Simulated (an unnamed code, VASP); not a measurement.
# P (blue phosphorene 5 layers, AA') in two plane-wave programs, part 2 of 2

Aim: how closely do two programs agree when they are given the same cell, functional and k mesh? Of the first pair: The structure shown is the start of the unnamed-code relaxation below; VASP solves that cell, so the two are compared at the walk's first step.

VASP 6.6.1 and the unnamed code.

So far: The structure; the unnamed code: relaxation, PBE with D3(BJ).

## Step 3: VASP: single point, PBE with D3(BJ), start cell, pair 1

Level of this step: PBE with D3(BJ); plane waves and PAW (P) (VASP).

The same cell, functional, mesh and smearing now go to VASP, with its own data sets.

Lines of VASP's logs that name or quote its potential files are left out.

File INCAR:

```
SYSTEM = P
PREC = Accurate
ENCUT = 400
EDIFF = 1E-06
NELM = 120
ISMEAR = -1
SIGMA = 0.05
LREAL = .FALSE.
ALGO = Normal
GGA = PE
IVDW = 12
NBANDS = 35
LORBIT = 11
LWAVE = .FALSE.
LCHARG = .FALSE.
ISIF = 2
LDIPOL = .TRUE.
IDIPOL = 3
DIPOL = 0.5 0.5 0.5
LVHAR = .TRUE.
LASPH = .TRUE.
GGA_COMPAT = .FALSE.
EFERMI = MIDGAP
NELMDL = -8
KPAR = 2
```

File POSCAR:

```
P
1.0
    3.2800000000      0.0000000000      0.0000000000
   -1.6400000000      2.8405630000      0.0000000000
    0.0000000000      0.0000000000     69.0000000000
P
10
Direct
    0.6666666080      0.3333332160      0.3623188406
    0.3333333920      0.6666667840      0.3802898551
    0.3333333920      0.6666667840      0.4266666667
    0.6666666080      0.3333332160      0.4446376812
    0.6666666080      0.3333332160      0.4910144928
    0.3333333920      0.6666667840      0.5089855072
    0.3333333920      0.6666667840      0.5553623188
    0.6666666080      0.3333332160      0.5733333333
    0.6666666080      0.3333332160      0.6197101449
    0.3333333920      0.6666667840      0.6376811594
```

File KPOINTS:

```
Automatic mesh
0
Gamma
12 12 1
0 0 0
```

Potentials, in the order of the species: P (PBE family, release 64).

Started as:

```sh
mpirun -np 2 vasp_std
```

Numbers of over 12 decimals in the logs are rounded to 6 here.

What it wrote:

```text
[banner, memory and clock lines left out]
running    2 mpi-ranks, on    1 nodes
 distrk:  each k-point on    1 cores,    2 groups
 distr:  one band on    1 cores,    1 groups

 POSCAR found type information on POSCAR P
 POSCAR found :  1 types and      10 ions
 LDA part: xc-table for (Slater+PW92), standard interpolation
|                                                                             |
|           W    W    AA    RRRRR   N    N  II  N    N   GGGG   !!!           |
|           W    W   A  A   R    R  NN   N  II  NN   N  G    G  !!!           |
|           W    W  A    A  R    R  N N  N  II  N N  N  G       !!!           |
|           W WW W  AAAAAA  RRRRR   N  N N  II  N  N N  G  GGG   !            |
|           WW  WW  A    A  R   R   N   NN  II  N   NN  G    G                |
|           W    W  A    A  R    R  N    N  II  N    N   GGGG   !!!           |
|                                                                             |
|     One of the lattice vectors is very long (>50 A), but AMIN is rather     |
|     large. This can spoil convergence since charge sloshing might occur     |
|     along the long lattice vector. If problems with convergence are         |
|     observed, try to decrease AMIN to a smaller value (e.g. 0.01).          |
|     Note: This warning only applies if the self-consistency cycle is        |
|     used.                                                                   |
|                                                                             |

 POSCAR, INCAR and KPOINTS ok, starting setup
 FFT: planning ... GRIDC
 FFT: planning ... GRID_SOFT
 FFT: planning ... GRID
 WAVECAR not read
 entering main loop
       N       E                     dE             d eps       ncg     rms          rms(c)
DAV:   1     0.331373578620E+03    0.33137E+03   -0.14192E+04  1346   0.841E+02
DAV:   2    -0.100995757604E+02   -0.34147E+03   -0.32367E+03  1951   0.187E+02
DAV:   3    -0.518963188724E+02   -0.41797E+02   -0.41286E+02  1615   0.709E+01
DAV:   4    -0.531564649945E+02   -0.12601E+01   -0.12520E+01  1846   0.150E+01
DAV:   5    -0.531993655141E+02   -0.42901E-01   -0.42833E-01  2030   0.251E+00
DAV:   6    -0.532002775577E+02   -0.91204E-03   -0.91149E-03  1931   0.374E-01
DAV:   7    -0.532003084487E+02   -0.30891E-04   -0.30880E-04  2060   0.555E-02
DAV:   8    -0.532003092352E+02   -0.78645E-06   -0.78589E-06  1670   0.850E-03    0.159E+01
DAV:   9    -0.528457240941E+02    0.35459E+00   -0.23168E-01  1593   0.182E+00    0.938E+00
DAV:  10    -0.527066693890E+02    0.13905E+00   -0.43434E-01  1619   0.252E+00    0.587E-01
DAV:  11    -0.527087823062E+02   -0.21129E-02   -0.52290E-02  1638   0.119E+00    0.370E-01
DAV:  12    -0.527085585356E+02    0.22377E-03   -0.12111E-02  1600   0.553E-01    0.192E-01
DAV:  13    -0.527088263457E+02   -0.26781E-03   -0.20869E-03  1868   0.194E-01    0.105E-01
DAV:  14    -0.527089729895E+02   -0.14664E-03   -0.78898E-04  1804   0.164E-01    0.429E-02
[...]
DAV:  22    -0.527090855795E+02   -0.12427E-04   -0.76964E-07  1082   0.326E-03    0.655E-03
DAV:  23    -0.527090942450E+02   -0.86655E-05   -0.37281E-07   993   0.203E-03    0.490E-03
DAV:  24    -0.527091046863E+02   -0.10441E-04   -0.57906E-07  1055   0.220E-03    0.260E-03
DAV:  25    -0.527091099054E+02   -0.52190E-05   -0.29563E-07  1015   0.158E-03    0.107E-03
DAV:  26    -0.527091110406E+02   -0.11352E-05   -0.31496E-08   832   0.844E-04    0.859E-04
DAV:  27    -0.527091133305E+02   -0.22899E-05   -0.28931E-08   856   0.569E-04    0.767E-04
DAV:  28    -0.527091146673E+02   -0.13368E-05   -0.18205E-08   832   0.365E-04    0.570E-04
DAV:  29    -0.527091155774E+02   -0.91013E-06   -0.12056E-08   870   0.284E-04
   1 F= -.55742256E+02 E0= -.55730261E+02  d E =-.239902E-01
```

Parts of OUTCAR (step 3):

```text
ion  position               nearest neighbor table
   1  0.667  0.333  0.362-   2 2.26   2 2.26   2 2.26
   2  0.333  0.667  0.380-   1 2.26   1 2.26   1 2.26
   3  0.333  0.667  0.427-   4 2.26   4 2.26   4 2.26
   4  0.667  0.333  0.445-   3 2.26   3 2.26   3 2.26
   5  0.667  0.333  0.491-   6 2.26   6 2.26   6 2.26
   6  0.333  0.667  0.509-   5 2.26   5 2.26   5 2.26
   7  0.333  0.667  0.555-   8 2.26   8 2.26   8 2.26
   8  0.667  0.333  0.573-   7 2.26   7 2.26   7 2.26
   9  0.667  0.333  0.620-  10 2.26  10 2.26  10 2.26
  10  0.333  0.667  0.638-   9 2.26   9 2.26   9 2.26

  LATTYP: Found a hexagonal cell.
 ALAT       =     3.2800000000
 C/A-ratio  =    21.0365853659

 Subroutine GETGRP returns: Found 12 space group operations
 (whereof 12 operations were pure point group operations)

The static configuration has the point symmetry D_3d.

 Found     19 irreducible k-points:

   k-points           NKPTS =     19   k-points in BZ     NKDIM =     19   number of bands    NBANDS=     35

   dimension x,y,z NGX =    24 NGY =   24 NGZ =  450
   dimension x,y,z NGXF=    48 NGYF=   48 NGZF=  900

   ENCUT  =  400.0 eV  29.40 Ry    5.42 a.u.   5.35  5.35112.52*2*pi/ulx,y,z

   NELECT =      50.0000    total number of electrons

 k-points in reciprocal lattice and weights: Automatic mesh
   0.00000000  0.00000000  0.00000000       0.007
   0.08333333  0.00000000  0.00000000       0.042
   0.16666667  0.00000000  0.00000000       0.042
   0.25000000  0.00000000  0.00000000       0.042
   0.33333333  0.00000000  0.00000000       0.042
   0.41666667  0.00000000  0.00000000       0.042
   0.50000000  0.00000000  0.00000000       0.021
   0.08333333  0.08333333  0.00000000       0.042
   0.16666667  0.08333333  0.00000000       0.083
[...]
0.33333333  0.25000000  0.00000000       0.083
   0.33333333  0.33333333  0.00000000       0.014

 dipolmoment           0.000000      0.000000      0.000000 electrons x Angstroem

 average (electrostatic) potential at core
       1 -90.8395       2 -90.8392       3 -90.8446       4 -90.8585       5 -90.8864
       6 -90.8864       7 -90.8585       8 -90.8446       9 -90.8392      10 -90.8395

 E-fermi :  -1.1944

 k-point     1 :       0.0000    0.0000    0.0000
  band No.  band energies     occupation
    ...
     21      -2.8706      2.00000
     22      -2.8574      2.00000
     23      -2.8574      2.00000
     24      -2.0390      2.00000
     25      -1.1729      0.78827
     26       0.9478      0.00000
     27       0.9701      0.00000
     28       0.9701      0.00000
     29       1.0076      0.00000
     30       1.0381      0.00000
    ...

 k-point     2 :       0.0833    0.0000    0.0000
  band No.  band energies     occupation
    ...
     21      -3.1177      2.00000
     22      -3.1039      2.00000
     23      -2.9619      2.00000
     24      -1.9841      2.00000
     25      -1.1475      0.56239
     26       0.6381      0.00000
     27       0.7166      0.00000
     28       0.7994      0.00000
     29       0.8896      0.00000
     30       0.9421      0.00000
    ...

 k-point     3 :       0.1667    0.0000    0.0000
  band No.  band energies     occupation
    ...
     21      -3.6520      2.00000
     22      -3.6371      2.00000
     23      -2.8226      2.00000
     24      -1.8978      2.00000
     25      -1.1515      0.59543
     26      -0.1028      0.00000
     27       0.0058      0.00000
     28       0.1296      0.00000
     29       0.2640      0.00000
     30       0.3642      0.00000
    ...

 Edisp (eV)   -3.03314

  Total      -1.81821    -1.81821     3.55004     0.00000     0.00000     0.00000
  in kB      -4.53134    -4.53133     8.84741     0.00000     0.00000     0.00000
  external pressure =       -0.07 kB  Pullay stress =        0.00 kB

  energy-cutoff  :      400.00
  volume of cell :      642.88
      direct lattice vectors                 reciprocal lattice vectors
     3.280000000  0.000000000  0.000000000     0.304878049  0.176021444  0.000000000
    -1.640000000  2.840563000  0.000000000     0.000000000  0.352042887  0.000000000
     0.000000000  0.000000000 69.000000000     0.000000000  0.000000000  0.014492754

 POSITION                                       TOTAL-FORCE (eV/Angst)
 -----------------------------------------------------------------------------------
      1.64000      0.94685     25.00000         0.000000      0.000000      0.067498
      0.00000      1.89371     26.24000         0.000000      0.000000     -0.465184
      0.00000      1.89371     29.44000        -0.000000      0.000000      0.508766
      1.64000      0.94685     30.68000         0.000000     -0.000000     -0.374474
      1.64000      0.94685     33.88000         0.000000     -0.000000      0.434014
      0.00000      1.89371     35.12000        -0.000000      0.000000     -0.434014
      0.00000      1.89371     38.32000         0.000000      0.000000      0.374474
      1.64000      0.94685     39.56000        -0.000000     -0.000000     -0.508766
      1.64000      0.94685     42.76000         0.000000     -0.000000      0.465184
      0.00000      1.89371     44.00000        -0.000000     -0.000000     -0.067498
 -----------------------------------------------------------------------------------
    total drift:                                0.000000      0.000000      0.000000

  FREE ENERGIE OF THE ION-ELECTRON SYSTEM (eV)
  ---------------------------------------------------
  free  energy   TOTEN  =       -55.7422564225 eV

  energy  without entropy=      -55.7182661842  energy(sigma->0) =      -55.73026130

 vacuum level on the upper side and lower side of the slab         3.395         3.395

 total charge
# of ion       s       p       d       tot
------------------------------------------
    1        1.098   1.350   0.000   2.448
    2        1.103   1.354   0.000   2.457
    3        1.106   1.348   0.000   2.454
    4        1.105   1.347   0.000   2.452
    5        1.106   1.344   0.000   2.451
    6        1.106   1.344   0.000   2.451
    7        1.105   1.347   0.000   2.452
    8        1.106   1.348   0.000   2.454
    9        1.103   1.354   0.000   2.457
   10        1.098   1.350   0.000   2.448
--------------------------------------------------
tot         11.038  13.486   0.000  24.523

[... 3 further parts left out ...]
```

## Step 4: Differences

Known differences besides the potentials themselves: the unnamed code cuts the interaction across the vacuum, VASP repeats the sheet with a dipole correction (LDIPOL); the cutoff is 420 eV in the unnamed code and 400 eV in VASP. Total energies have different zeros and are not compared.

Forces (eV/Å; atoms numbered as in POSCAR):

```tsv
atom	unnamed code x, y, z	VASP x, y, z
P1	0.000, 0.000, -0.006	0.000, 0.000, 0.067
P2	0.000, 0.000, -0.378	0.000, 0.000, -0.465
P3	0.000, 0.000, 0.432	0.000, 0.000, 0.509
P4	0.000, 0.000, -0.291	0.000, 0.000, -0.374
P5	0.000, 0.000, 0.352	0.000, 0.000, 0.434
P6	0.000, 0.000, -0.352	0.000, 0.000, -0.434
P7	0.000, 0.000, 0.291	0.000, 0.000, 0.374
P8	0.000, 0.000, -0.432	0.000, 0.000, -0.509
P9	0.000, 0.000, 0.378	0.000, 0.000, 0.465
P10	0.000, 0.000, 0.006	0.000, 0.000, -0.067
```

The forces differ by 47 meV/Å r.m.s., which is 20.1 % of the r.m.s. force of 0.232 eV/Å (both taken over all components). Where the cell holds vacuum, a pressure given here is an average over it and none of the material.

## Step 5: unnamed code: relaxation, PBE with D3(BJ)

This run makes the geometry at which the two programs are then compared.

The structure compared here is the end of the unnamed-code relaxation.

This is the run of step 2 again, met here at its other cell.

## Step 6: VASP: single point, PBE with D3(BJ), relaxed cell, pair 2

The same cell, functional, mesh and smearing now go to VASP, with its own data sets.

INCAR is that of step 3.

File POSCAR:

```
P
1.0
    3.2479136166      0.0000000000      0.0000000000
   -1.6239568083      2.8127757013      0.0000000000
    0.0000000000      0.0000000000     69.0000000032
P
10
Direct
    0.6666666667      0.3333333333      0.3416331452
    0.3333333333      0.6666666667      0.3597028615
    0.3333333333      0.6666666667      0.4163806169
    0.6666666667      0.3333333333      0.4344478952
    0.6666666667      0.3333333333      0.4909663685
    0.3333333333      0.6666666667      0.5090336315
    0.3333333333      0.6666666667      0.5655521048
    0.6666666667      0.3333333333      0.5836193831
    0.6666666667      0.3333333333      0.6402971385
    0.3333333333      0.6666666667      0.6583668548
```

KPOINTS is that of step 3.

Started as:

```sh
mpirun -np 2 vasp_std
```

What it wrote:

```text
[banner, memory and clock lines left out]
running    2 mpi-ranks, on    1 nodes
[...]
LDA part: xc-table for (Slater+PW92), standard interpolation
 [... a notice as in an earlier step ...]

 POSCAR, INCAR and KPOINTS ok, starting setup
[...]
entering main loop
       N       E                     dE             d eps       ncg     rms          rms(c)
DAV:   1     0.321292589242E+03    0.32129E+03   -0.14506E+04  1362   0.847E+02
DAV:   2    -0.140468143210E+02   -0.33534E+03   -0.31926E+03  1959   0.184E+02
DAV:   3    -0.528679142865E+02   -0.38821E+02   -0.38480E+02  1591   0.687E+01
DAV:   4    -0.539877002522E+02   -0.11198E+01   -0.11132E+01  1816   0.142E+01
[...]
DAV:  25    -0.535170760907E+02   -0.36688E-05   -0.54024E-08   885   0.732E-04    0.943E-04
DAV:  26    -0.535170782174E+02   -0.21266E-05   -0.32105E-08   895   0.542E-04    0.584E-04
DAV:  27    -0.535170790973E+02   -0.87996E-06   -0.82600E-09   800   0.291E-04
   1 F= -.56228102E+02 E0= -.56228101E+02  d E =-.267497E-05
```

OUTCAR, selected parts (step 6):

```text
 Edisp (eV)   -2.71102

  Total      -0.38179    -0.38179    -0.57181     0.00000     0.00000    -0.00000
  in kB      -0.97040    -0.97040    -1.45337     0.00000     0.00000    -0.00000
  external pressure =       -1.13 kB  Pullay stress =        0.00 kB

 POSITION                                       TOTAL-FORCE (eV/Angst)
 -----------------------------------------------------------------------------------
      1.62396      0.93759     23.57269         0.000000      0.000000      0.088905
     -0.00000      1.87518     24.81950        -0.000000     -0.000000     -0.088911
     -0.00000      1.87518     28.73026         0.000000      0.000000      0.089449
      1.62396      0.93759     29.97690        -0.000000      0.000000     -0.089365
      1.62396      0.93759     33.87668         0.000000     -0.000000      0.089727
     -0.00000      1.87518     35.12332        -0.000000      0.000000     -0.089727
     -0.00000      1.87518     39.02310         0.000000     -0.000000      0.089365
      1.62396      0.93759     40.26974        -0.000000     -0.000000     -0.089449
      1.62396      0.93759     44.18050         0.000000      0.000000      0.088911
     -0.00000      1.87518     45.42731         0.000000      0.000000     -0.088905
 -----------------------------------------------------------------------------------
    total drift:                                0.000000      0.000000      0.000000

  FREE ENERGIE OF THE ION-ELECTRON SYSTEM (eV)
  ---------------------------------------------------
  free  energy   TOTEN  =       -56.2281022006 eV

  energy  without entropy=      -56.2280995256  energy(sigma->0) =      -56.22810086

[... 1 part as in an earlier step ...]

[... 2 further parts left out ...]
[key lines of the parts left out:]
E-fermi :  -1.5490
```

## Step 7: Comparison

Compared:

```tsv
quantity	unnamed code	VASP	difference
gap on the k mesh (eV)	1.098	1.138	-0.040
```

Forces (eV/Å; atoms numbered as in POSCAR):

```tsv
atom	unnamed code x, y, z	VASP x, y, z
P1	0.000, 0.000, -0.001	0.000, 0.000, 0.089
P2	0.000, 0.000, 0.001	0.000, 0.000, -0.089
P3	0.000, 0.000, 0.000	0.000, 0.000, 0.089
P4	0.000, 0.000, 0.000	0.000, 0.000, -0.089
P5	0.000, 0.000, 0.000	0.000, 0.000, 0.090
P6	0.000, 0.000, 0.000	0.000, 0.000, -0.090
P7	0.000, 0.000, 0.000	0.000, 0.000, 0.089
P8	0.000, 0.000, 0.000	0.000, 0.000, -0.089
P9	0.000, 0.000, -0.001	0.000, 0.000, 0.089
P10	0.000, 0.000, 0.001	0.000, 0.000, -0.089
```

The forces differ by 52 meV/Å r.m.s., where the r.m.s. force is 0.000 eV/Å in the unnamed code and 0.052 eV/Å in VASP: the atoms lie near their places of rest in the unnamed code, so a percentage would say little (all taken over all components). A gap on the mesh is an upper bound, since the band edges may lie between its points. Where the cell holds vacuum, a pressure given here is an average over it and none of the material.

## Step 8: What came out

```json
{"r.m.s. force difference (single point, PBE with D3(BJ), start cell, pair 1)": "20 % of the r.m.s. force", "r.m.s. force difference (single point, PBE with D3(BJ), relaxed cell, pair 2)": "52 meV/Å"}
```

What this shows: The r.m.s. force difference is 20 % of the r.m.s. force (single point, PBE with D3(BJ), start cell, pair 1), beyond the 3 % picked in this series as the mark of a large difference. What causes the difference of the single point, PBE with D3(BJ), start cell, pair 1 pair stays open here. What causes the difference of the single point, PBE with D3(BJ), relaxed cell, pair 2 pair stays open here. How closely two codes agree says nothing of how well the functional describes the real material.

[Lines on the potential files, build, host, timing and source positions are cut from VASP's logs without a mark.]

[Logs are printed without paths, hosts, clocks, repeated set-up lines and the standing remarks that a program may print on its own settings, such as how far it seeks lower states.]

[Hosts, paths, dates, database ids (printed as entryN), source tags and the programs' standing remarks are cut or masked in the printed files.]

[VASP runs that did not converge can be left out without a line of their own.]
